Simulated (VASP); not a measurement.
# LaBi (Fm-3m) in VASP: further runs, part 2 of 2

VASP 6.6.1. Earlier steps stand in the parts before.

## Step 3: Single point, r2SCAN

This run uses another cell than the first one, of 36.96 Å³/atom.

Input file POSCAR:

```
LaBi
1.0
    0.0000000000      3.3311704802      3.3311704802
    3.3311704802      0.0000000000      3.3311704802
    3.3311704802      3.3311704802      0.0000000000
La Bi
1 1
Direct
    0.0000000000      0.0000000000      0.0000000000
    0.5000000000      0.5000000000      0.5000000000
```

Input file INCAR.step1:

```
PREC     = Accurate       # precision mode
ENCUT    = 520            # plane-wave cutoff, eV
ISMEAR   = 1              # smearing method
SIGMA    = 0.05           # smearing width, eV
LREAL    = False          # projectors in reciprocal space
LASPH    = True           # aspherical terms in the spheres
NELM     = 80             # most SCF steps
NBANDS   = 20             # bands
GGA      = PE             # functional
ALGO     = Normal         # electronic algorithm
EDIFF    = 1E-4           # SCF threshold, eV
LWAVE    = True           # write WAVECAR
LCHARG   = False          # write CHGCAR
```

Input file INCAR.step2:

```
PREC     = Accurate       # precision mode
ENCUT    = 520            # plane-wave cutoff, eV
EDIFF    = 1E-6           # SCF threshold, eV
ISMEAR   = 1              # smearing method
SIGMA    = 0.05           # smearing width, eV
LREAL    = False          # projectors in reciprocal space
LASPH    = True           # aspherical terms in the spheres
NELM     = 80             # most SCF steps
ALGO     = Normal         # electronic algorithm
ISIF     = 2              # what is computed and relaxed
LWAVE    = False          # write WAVECAR
LCHARG   = True           # write CHGCAR
METAGGA  = R2SCAN         # meta-GGA
LMIXTAU  = True         
LELF     = True           # ELF
LVHAR    = True         
NBANDS   = 20             # bands
ISTART   = 1
```

Input file KPOINTS:

```
regular mesh
0
Gamma
  7 7 7
```

Potentials or basis: VASP PAW PBE potentials, release 64 (La, Bi_d).

Started as:

```
$ cat potpaw_PBE.64/La/POTCAR potpaw_PBE.64/Bi_d/POTCAR > POTCAR
$ cp INCAR.step1 INCAR
$ mpirun -np 1 vasp_std > vasp.out
$ cp INCAR.step2 INCAR
$ mpirun -np 1 vasp_std > vasp.out
```

OUTCAR:

```text
PREC = Accurate
   ENCUT = 520
   EDIFF = 1E-6
   ISMEAR = 1
   LREAL = False
   LASPH = True
   NELM = 80
   ISIF = 2
   METAGGA = R2SCAN
   ISTART = 1

 ion  position               nearest neighbor table
   1  0.000  0.000  0.000-   2 3.33   2 3.33   2 3.33   2 3.33   2 3.33   2 3.33
   2  0.500  0.500  0.500-   1 3.33   1 3.33   1 3.33   1 3.33   1 3.33   1 3.33

  LATTYP: Found a face centered cubic cell.
 ALAT       =     6.6623409604

  Lattice vectors:

 A1 = (   0.0000000000,   3.3311704802,   3.3311704802)
 A2 = (   3.3311704802,   0.0000000000,   3.3311704802)
 A3 = (   3.3311704802,   3.3311704802,   0.0000000000)

Analysis of symmetry for initial positions (statically):
=====================================================================
 Subroutine PRICEL returns:
 Original cell was already a primitive cell.

 Routine SETGRP: Setting up the symmetry group for a
 face centered cubic supercell.

 Subroutine GETGRP returns: Found 48 space group operations
 (whereof 48 operations were pure point group operations)
 out of a pool of 48 trial point group operations.

The static configuration has the point symmetry O_h .

Analysis of symmetry for dynamics (positions and initial velocities):
=====================================================================
 Subroutine PRICEL returns:
 Original cell was already a primitive cell.

 Routine SETGRP: Setting up the symmetry group for a
 face centered cubic supercell.

 Subroutine GETGRP returns: Found 48 space group operations
 (whereof 48 operations were pure point group operations)
 out of a pool of 48 trial point group operations.

The dynamic configuration has the point symmetry O_h .

 Subroutine INISYM returns: Found 48 space group operations
 (whereof 48 operations are pure point group operations),
 and found     1 'primitive' translations

----------------------------------------------------------------------------------------

                                     Primitive cell

[... 101 lines left out ...]
   EFERMI_NEDOS =   21; number of points for ismear=-14 and -15
   IALGO  =     38    algorithm
   IMIX   =      4    mixing-type and parameters
     AMIX     =   0.40;   BMIX     =  1.00
     AMIX_MAG =   1.60;   BMIX_MAG =  1.00
  volume/ion in A,a.u.               =      36.96       249.45
  Fermi-wavevector in a.u.,A,eV,Ry     =   1.155560  2.183691 18.168110  1.335318
  Thomas-Fermi vector in A             =   2.292187
   LORBIT       =      0    0 simple, 1 ext, 2 COOP (PROOUT), +10 PAW based schemes
   METAGGA = R2SCAN    functional components
   LHFCALC =     F    Hartree Fock is set to
   AEXX    =    0.0000 exact exchange contribution
   IVDW    =     0    specifies the selected vdW correction
   LEPSILON=     F    determine dielectric tensor
   LRPA    =     F    only Hartree local field effects (RPA)
 non-spin polarized calculation
 Methfessel and Paxton  Order N= 1 SIGMA  =   0.05
  energy-cutoff  :      520.00
  volume of cell :       73.93
 maximum number of plane-waves:      2009
   NGX = 17   NGY = 17   NGZ = 17

 number of electron      26.0000006 magnetization

 Free energy of the ion-electron system (eV)
  ---------------------------------------------------
  ext. energy  EPLUGINS =         0.00000000
  ---------------------------------------------------
  free energy    TOTEN  =       -90.88323396 eV

  energy without entropy =      -90.88298996  energy(sigma->0) =      -90.88315263

 E-fermi :   6.5870     XC(G=0):  -9.9592

 val. band max:        6.5870147004   @ k =   0.4286   0.4286   0.0000
 cond. band min:       6.7120995826   @ k =   0.0000   0.0000   0.0000
 fundamental gap:      0.1250848822
 Fermi energy:         6.5870487490

 k-point     1 :       0.0000    0.0000    0.0000
  band No.  band energies     occupation
      1     -27.5476      2.00000
      2     -15.6529      2.00000
      3     -15.6529      2.00000
      4     -15.6010      2.00000
      5     -15.6010      2.00000
      6     -15.6010      2.00000
[... 449 lines left out ...]
     19       8.8620      0.00000
     20       8.8919      0.00000

------------------------ aborting loop because EDIFF is reached ----------------------------------------

  FORCE on cell =-STRESS in cart. coord.  units (eV):
  Direction    XX          YY          ZZ          XY          YZ          ZX
  --------------------------------------------------------------------------------------
  -------------------------------------------------------------------------------------
  Total       -0.0621695     -0.0621695     -0.0621695      0.0000000      0.0000000     -0.0000000
  in kB       -1.3473097     -1.3473097     -1.3473097      0.0000000      0.0000000     -0.0000000
  external PRESSURE =      -1.3473097 kB  Pullay stress =       0.0000000 kB

 VOLUME and BASIS-vectors are now :
 -----------------------------------------------------------------------------
  energy-cutoff  :      520.00
  volume of cell :       73.93
      direct lattice vectors                 reciprocal lattice vectors
     0.000000000  3.331170480  3.331170480    -0.150097392  0.150097392  0.150097392
     3.331170480  0.000000000  3.331170480     0.150097392 -0.150097392  0.150097392
     3.331170480  3.331170480  0.000000000     0.150097392  0.150097392 -0.150097392

 POSITION                                       TOTAL-FORCE (eV/Angst)
 -----------------------------------------------------------------------------------
      0.00000      0.00000      0.00000        -0.000000     -0.000000     -0.000000
      3.33117      3.33117      3.33117         0.000000      0.000000      0.000000
 -----------------------------------------------------------------------------------
    total drift:                                0.000000     -0.000000      0.000000

  FREE ENERGIE OF THE ION-ELECTRON SYSTEM (eV)
  ---------------------------------------------------
  free  energy   TOTEN  =       -90.8832339642 eV

  energy  without entropy=      -90.8829899614  energy(sigma->0) =      -90.88315263
```

It took 3.4 min on 1 thread of Intel Xeon 8259CL, shared host; peak memory 0.24 GiB.

Results:

| Quantity | Value |
| --- | --- |
| Free energy | -90.8832 eV |
| Pressure | -0.1 GPa |
| Band gap on the k mesh | zero (bands 13 and 14 overlap by 0.13 eV) |

Caveat: the PAW data sets were made with another functional, which shifts forces and pressure a little; spin-orbit coupling is left out, which moves the levels of the heavy elements.

The gap in the log of VASP goes by the Fermi energy; the results here count the filled bands.